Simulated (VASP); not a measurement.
Consider the following.

```
PtS2
1.0
    3.47457     0.00000     0.00000
   -1.73729     3.00907     0.00000
    0.00000     0.00000     5.48009
Pt S
1 2
Direct
  0.00899   0.99595   0.00113
  0.66468   0.33404   0.78238
  0.32633   0.67001   0.21649
```

The numbers are results of PBE GGA, VASP's PBE PAW potentials (set 64) (plane waves; VASP), not measurements. Settings: 300 eV cut-off, 7×7×4 Γ-centred mesh, Fermi-Dirac smearing of 0.010 eV, potentials Pt S.

Problem. The ions are relaxed. Give the cell that the relaxation ends in.

Solution. 
```
PtS2
1.0
    3.47457     0.00000     0.00000
   -1.73729     3.00907     0.00000
    0.00000     0.00000     5.48009
Pt S
1 2
Direct
  0.99990   0.99988   0.00009
  0.66680   0.33367   0.76740
  0.33330   0.66645   0.23251
```
Space group P-3m1 (164), at a tolerance of 0.03 Å.

Problem. How much energy does the relaxation gain?

Solution. The energy (σ→0) changes by -49.2 meV/atom, in 5 ionic steps.

The structure comes from a computed database's PtS2 entry; how it stands against other phases isn't given here. In the starting cell atoms are displaced from their ideal sites. This run relaxes the ions in a fixed cell. The run is one of a series of settings (EDIFFG = -0.03, IBRION = 2, NSW = 50 against the base run), some of them coarse on purpose.
